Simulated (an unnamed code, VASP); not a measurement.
# Cross-check of SnS2 between VASP and the unnamed code, part 2 of 2

Wanted: the spread between two codes on one cell, functional and k mesh. The cell is taken from a series of runs on this material, whose earlier steps may have relaxed, scaled, displaced or heated it; both programs get it as it stands.

VASP 6.6.1 and the unnamed code.

So far: The starting structure; the unnamed code: zone-centre phonons, PBE; VASP: zone-centre phonons, PBE.

## (3) VASP: zone-centre phonons, PBE (continued)

Level of this step: PBE; plane waves and PAW (Sn_d, S) (VASP).

Numbers of over 12 decimals in the logs are rounded to 6 here.

OUTCAR, selected parts (step 3):

```text
ion  position               nearest neighbor table
   1  0.333  0.666  0.333-   2 2.63   3 2.63   2 2.64   2 2.64   3 2.64   3 2.64
   2  0.667  0.334  0.387-   1 2.63   1 2.64   1 2.64
   3  0.667  0.334  0.279-   1 2.63   1 2.64   1 2.64

  LATTYP: Found a base centered orthorhombic cell.
 ALAT       =     3.6146835412
 B/A-ratio  =     1.7147302995
 C/A-ratio  =     8.2994817273

 Subroutine GETGRP returns: Found  4 space group operations
 (whereof  2 operations were pure point group operations)

The static configuration has the point symmetry C_1h.
 The point group associated with its full space group is C_2v.

 Found     25 irreducible k-points:

   k-points           NKPTS =     25   k-points in BZ     NKDIM =     25   number of bands    NBANDS=     19

   dimension x,y,z NGX =    28 NGY =   28 NGZ =  224
   dimension x,y,z NGXF=    56 NGYF=   56 NGZF=  448

   ENCUT  =  500.0 eV  36.75 Ry    6.06 a.u.   6.59  6.54 54.70*2*pi/ulx,y,z

   NELECT =      26.0000    total number of electrons

 k-points in reciprocal lattice and weights: Automatic mesh
   0.00000000  0.00000000  0.00000000       0.012
   0.11111111 -0.00000000  0.00000000       0.049
   0.22222222 -0.00000000  0.00000000       0.049
   0.33333333  0.00000000  0.00000000       0.049
   0.44444444 -0.00000000  0.00000000       0.049
   0.00000000  0.11111111  0.00000000       0.025
   0.11111111  0.11111111  0.00000000       0.049
   0.22222222  0.11111111  0.00000000       0.049
   0.33333333  0.11111111  0.00000000       0.049
[...]
0.00000000  0.44444444  0.00000000       0.025
   0.11111111  0.44444444  0.00000000       0.025

 average (electrostatic) potential at core
       1-111.0706       2 -94.7967       3 -94.7967

  Total        0.1145040      0.5978320     -0.0589317      0.0000000      0.0000000      0.0000000
  in kB        0.5458880      2.8501129     -0.2809518      0.0000000      0.0000000      0.0000000
  external PRESSURE =       1.0383497 kB  Pullay stress =       0.0000000 kB

  energy-cutoff  :      500.00
  volume of cell :      336.07
      direct lattice vectors                 reciprocal lattice vectors
     3.614683541  0.000000000  0.000000000     0.276649391  0.161336970  0.000000000
    -1.807341771  3.099103696  0.000000000     0.000000000  0.322673940  0.000000000
     0.000000000  0.000000000 30.000000000     0.000000000  0.000000000  0.033333333

 POSITION                                       TOTAL-FORCE (eV/Angst)
 -----------------------------------------------------------------------------------
      0.00000      2.06411     10.00000         0.000000      0.001035      0.000000
      1.80734      1.03402     11.61755         0.000000     -0.000518     -0.010298
      1.80734      1.03402      8.38245         0.000000     -0.000518      0.010298
 -----------------------------------------------------------------------------------
    total drift:                               -0.000000      0.000427      0.000052

 Eigenvectors and eigenvalues of the dynamical matrix
 ----------------------------------------------------

   1 f  =   10.523649 THz    66.122037 2PiTHz  351.031145 cm-1    43.522296 meV
             X         Y         Z           dx          dy          dz
      0.000000  2.064108 10.000000    -0.000000    0.005180   -0.000000
      1.807342  1.034015 11.617551     0.000000   -0.004802   -0.707081
      1.807342  1.034015  8.382449     0.000000   -0.004802    0.707081

   2 f  =   10.159646 THz    63.834940 2PiTHz  338.889320 cm-1    42.016902 meV
             X         Y         Z           dx          dy          dz
      0.000000  2.064108 10.000000    -0.000000    0.000000    0.591828
      1.807342  1.034015 11.617551     0.000000   -0.003851   -0.569961
      1.807342  1.034015  8.382449     0.000000    0.003851   -0.569961

   3 f  =    5.623144 THz    35.331258 2PiTHz  187.567907 cm-1    23.255446 meV
             X         Y         Z           dx          dy          dz
      0.000000  2.064108 10.000000     0.000000   -0.592431    0.000000
      1.807342  1.034015 11.617551    -0.000000    0.569628   -0.006039
      1.807342  1.034015  8.382449    -0.000000    0.569628    0.006039

   4 f  =    5.547304 THz    34.854739 2PiTHz  185.038147 cm-1    22.941796 meV
             X         Y         Z           dx          dy          dz
      0.000000  2.064108 10.000000     0.592208    0.000000   -0.000000
      1.807342  1.034015 11.617551    -0.569776   -0.000000    0.000000
      1.807342  1.034015  8.382449    -0.569776   -0.000000   -0.000000

   5 f/i=    0.000234 THz     0.001471 2PiTHz    0.007811 cm-1     0.000968 meV
             X         Y         Z           dx          dy          dz
      0.000000  2.064108 10.000000     0.805785   -0.000000    0.000000
      1.807342  1.034015 11.617551     0.418754   -0.000000    0.000000
      1.807342  1.034015  8.382449     0.418754   -0.000000    0.000000

   6 f/i=    0.002172 THz     0.013646 2PiTHz    0.072444 cm-1     0.008982 meV
             X         Y         Z           dx          dy          dz
      0.000000  2.064108 10.000000     0.000000    0.805604    0.000000
      1.807342  1.034015 11.617551     0.000000    0.418928    0.000106
      1.807342  1.034015  8.382449     0.000000    0.418928   -0.000106

   7 f/i=    0.004845 THz     0.030444 2PiTHz    0.161621 cm-1     0.020038 meV
             X         Y         Z           dx          dy          dz
      0.000000  2.064108 10.000000     0.000000    0.000000   -0.806059
      1.807342  1.034015 11.617551     0.000000   -0.000331   -0.418490
      1.807342  1.034015  8.382449     0.000000    0.000331   -0.418490

   8 f/i=    3.461896 THz    21.751734 2PiTHz  115.476419 cm-1    14.317245 meV
             X         Y         Z           dx          dy          dz
      0.000000  2.064108 10.000000    -0.000000    0.000000    0.002846
      1.807342  1.034015 11.617551    -0.000000    0.707096   -0.003300
      1.807342  1.034015  8.382449     0.000000   -0.707096   -0.003300

   9 f/i=    3.590500 THz    22.559779 2PiTHz  119.766202 cm-1    14.849110 meV
             X         Y         Z           dx          dy          dz
      0.000000  2.064108 10.000000     0.000000   -0.000000    0.000000
      1.807342  1.034015 11.617551     0.707107    0.000000    0.000000
      1.807342  1.034015  8.382449    -0.707107   -0.000000    0.000000

 ELASTIC MODULI CONTR FROM IONIC RELAXATION (kBar)
 Direction    XX          YY          ZZ          XY          YZ          ZX
 --------------------------------------------------------------------------------
 XX          -4.8586     -2.9398    -37.9181     -0.0000     -0.0000     -0.0000
 YY          -2.9398     -6.3446    -40.3442     -0.0000     -0.0000     -0.0000
 ZZ         -37.9181    -40.3442   -362.2453     -0.0000     -0.0000     -0.0000
 XY          -0.0000     -0.0000     -0.0000     -0.3385      0.0000      0.0000
 YZ          -0.0000     -0.0000     -0.0000      0.0000     -0.0066     -0.0000
 ZX          -0.0000     -0.0000     -0.0000      0.0000     -0.0000      0.0000
 --------------------------------------------------------------------------------
```

The gap is read on the k-mesh alone, so it is an upper bound where the band edges lie off the mesh. Energies printed during the response cycles are not total energies of the cell.

## (4) Differences

Known differences besides the potentials themselves: fixed occupations in the unnamed code, narrow Gaussian smearing in VASP; the unnamed code cuts the interaction across the vacuum, VASP repeats the sheet without a dipole correction; the cutoff is 420 eV in the unnamed code and 500 eV in VASP. Total energies have different zeros and are not compared.

The two programs side by side:

```csv
quantity,unnamed code,VASP,difference
"optical mode 1 (imaginary, printed as negative) (cm⁻¹)",-118.0,-119.8,+1.8
"optical mode 2 (imaginary, printed as negative) (cm⁻¹)",-113.4,-115.5,+2.1
optical mode 3 (cm⁻¹),186.0,185.0,+0.51 %
optical mode 4 (cm⁻¹),188.5,187.6,+0.51 %
optical mode 5 (cm⁻¹),338.9,338.9,+0.01 %
optical mode 6 (cm⁻¹),351.3,351.0,+0.07 %
```

Modes are paired by rising frequency, not by their patterns, so a pair may set unlike modes beside each other; they are those without the splitting of longitudinal modes. Where the cell holds vacuum, a pressure given here is an average over it and none of the material.

## (5) Outcome

* r.m.s. difference of the optical zone-centre modes, each program's sorted by frequency (zone-centre phonons, PBE): 1.2 cm⁻¹
* difference in optical mode 3 (zone-centre phonons, PBE): +0.5 %

**Reading.** The r.m.s. difference of the optical zone-centre modes, each program's sorted by frequency is 1.2 cm⁻¹ (zone-centre phonons, PBE). Among the rows given in per cent, the largest difference of the zone-centre phonons, PBE pair is in optical mode 3, +0.5 %. How closely two codes agree says nothing of how well the functional describes the real material.

What the underlying runs cost (DFPT phonons, PBE, SnS2, 3 atoms, k-mesh 9×9×1), on shared hosts:

| program | cutoff | hardware | wall time |
| --- | --- | --- | --- |
| VASP | 500 eV | 2 MPI ranks of Intel Xeon Platinum 8375C at 2.90GHz (Ice Lake) | not given |
| unnamed code | 420 eV | 4 threads of Arm Neoverse V1 | 35 s |

[Lines on the potential files, build, host, timing and source positions are cut from VASP's logs without a mark.]

[Logs are printed without paths, hosts, clocks, repeated set-up lines and the standing remarks that a program may print on its own settings, such as how far it seeks lower states.]

[Hosts, paths, dates, database ids (printed as entryN), source tags and the programs' standing remarks are cut or masked in the printed files.]

[VASP runs that did not converge can be left out without a line of their own.]
